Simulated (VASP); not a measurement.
Level of theory: PBEsol GGA, VASP's PBE PAW potentials (set 64) (plane waves; VASP 6.6.1).

VASP input:

POSCAR:
```
ZrGe2
14.9750
  0.1265208681  -0.5000000000   0.0000000000
  0.1265208681   0.5000000000   0.0000000000
  0.0000000000   0.0000000000   0.2511252087
Ge Zr
4 2
direct
  0.2500000000   0.7500000000   0.2500000000
  0.7500000000   0.2500000000   0.7500000000
  0.5590000000   0.4410000000   0.2500000000
  0.4410000000   0.5590000000   0.7500000000
  0.8940000000   0.1060000000   0.2500000000
  0.1060000000   0.8940000000   0.7500000000
```

INCAR:
```
# general
SYSTEM  = ZrGe2
PREC    = Accurate
ENCUT   = 300
LREAL   = .FALSE.   # projection in real space or not
LASPH   = .TRUE.   # aspherical one-centre terms

# electronic loop
EDIFF   = 1E-6   # SCF stop (eV)
NELM    = 100   # most electronic steps
ALGO    = Normal   # blocked Davidson
LMAXMIX = 4   # l cut-off of mixed one-centre charges

# smearing
ISMEAR  = -1   # Fermi-Dirac
SIGMA   = 0.1   # width (eV)

# functional
GGA     = PS

# ions
ISIF    = 2

# output
LWAVE   = .FALSE.
LCHARG  = .FALSE.
```

### KPOINTS
```
Automatic mesh
0
G
 4 4 4
```

POTCAR, in this order: Ge_d Zr_sv (PBE.64 set). Program: vasp_std.

The run wrote:

### OSZICAR
```
       N       E                     dE             d eps       ncg     rms          rms(c)
DAV:   1     0.797890771621E+03    0.79789E+03   -0.27851E+04  2544   0.311E+03
DAV:   2     0.102352261688E+03   -0.69554E+03   -0.67054E+03  2040   0.805E+02
DAV:   3    -0.314390947361E+02   -0.13379E+03   -0.12976E+03  2424   0.213E+02
DAV:   4    -0.431773174613E+02   -0.11738E+02   -0.11607E+02  2960   0.637E+01
DAV:   5    -0.437551817199E+02   -0.57786E+00   -0.57729E+00  2968   0.116E+01    0.210E+01
DAV:   6    -0.421640091562E+02    0.15912E+01   -0.47774E+00  3352   0.170E+01    0.799E+00
DAV:   7    -0.420579749226E+02    0.10603E+00   -0.91014E-01  2560   0.644E+00    0.294E+00
DAV:   8    -0.420411185773E+02    0.16856E-01   -0.96559E-02  2928   0.414E+00    0.732E-01
DAV:   9    -0.420399409763E+02    0.11776E-02   -0.19710E-02  2800   0.132E+00    0.177E-01
DAV:  10    -0.420398576691E+02    0.83307E-04   -0.24498E-03  2712   0.669E-01    0.578E-02
DAV:  11    -0.420398739006E+02   -0.16232E-04   -0.29832E-04  2656   0.225E-01    0.193E-02
DAV:  12    -0.420398735063E+02    0.39425E-06   -0.72205E-05  2920   0.872E-02    0.914E-03
DAV:  13    -0.420398727742E+02    0.73211E-06   -0.70648E-06  2544   0.300E-02
   1 F= -.42039873E+02 E0= -.42007009E+02  d E =-.657275E-01
```

File OUTCAR:
```
------------------------ aborting loop because EDIFF is reached ----------------------------------------
  FORCE on cell =-STRESS in cart. coord.  units (eV):
  Direction    XX          YY          ZZ          XY          YZ          ZX
  --------------------------------------------------------------------------------------
  Total       -0.0624306     -2.0346970      0.2157341      0.0000000      0.0000000      0.0000000
  in kB       -0.9374649    -30.5532465      3.2394887      0.0000000      0.0000000      0.0000000
  external PRESSURE =      -9.4170742 kB  Pullay stress =       0.0000000 kB
  volume of cell :      106.70
      direct lattice vectors                 reciprocal lattice vectors
     1.894650000 -7.487500000  0.000000000     0.263900984 -0.066777963  0.000000000
     1.894650000  7.487500000  0.000000000     0.263900984  0.066777963  0.000000000
     0.000000000  0.000000000  3.760600000     0.000000000  0.000000000  0.265915014
  FREE ENERGIE OF THE ION-ELECTRON SYSTEM (eV)
  ---------------------------------------------------
  free  energy   TOTEN  =       -42.0398727742 eV

  energy  without entropy=      -41.9741452257  energy(sigma->0) =      -42.00700900
```
(Selected blocks of OUTCAR.)

At this cut-off the stress carries a Pulay error, which pulls relaxed volumes low.

The structure comes from a measured ZrGe2 entry of the Crystallography Open Database, whose conditions weren't checked. The cell was not relaxed at this level. The k-mesh is coarse (spacing up to 0.43 per Å, 2π included), so the numbers may not be converged in it. The run is one of a series of settings (GGA = PS, POTCAR Ge_d Zr_sv (PBE.64 set) against the base run), some of them coarse on purpose.
